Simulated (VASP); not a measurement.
Consider the following.

```
EuS
1.0
    0.00000     2.93793     2.93793
    2.93793     0.00000     2.93793
    2.93793     2.93793     0.00000
Eu S
1 1
Direct
  0.00000   0.00000   0.00000
  0.50000   0.50000   0.50000
```

Calculation: PBE GGA, VASP's PBE PAW potentials (set 64) (plane waves; VASP). Numerical set-up: 480 eV cut-off, 8×8×8 Γ-centred mesh, Gaussian smearing of 0.050 eV, potentials Eu_2 S.

The 4f electrons are frozen in the core of the lanthanide potential, so 4f levels, which can set the real gap, and their magnetism are missing.

Each relaxation starts from this cell; other phases were not tried.

Problem. The cell is relaxed at 1 GPa. What happens?

Solution. The volume per atom goes from 25.36 to 24.94 Å³ (-1.7 %), and the cell becomes a = 5.843 Å, b = 5.843 Å, c = 5.843 Å, α = 90.00°, β = 90.00°, γ = 90.00°, space group Fm-3m. The gap on the mesh goes from 2.01 to 1.97 eV.

Problem. The cell is relaxed at 15 GPa. What happens?

Solution. The volume per atom goes from 25.36 to 21.24 Å³ (-16.2 %), and the cell becomes a = 5.539 Å, b = 5.539 Å, c = 5.539 Å, α = 90.00°, β = 90.00°, γ = 90.00°, space group Fm-3m. The gap on the mesh goes from 2.01 to 1.42 eV.

Failed runs are left out, and for metals the shear rows, which the mesh's noise covers.

The compound is EuS in the rock salt structure.
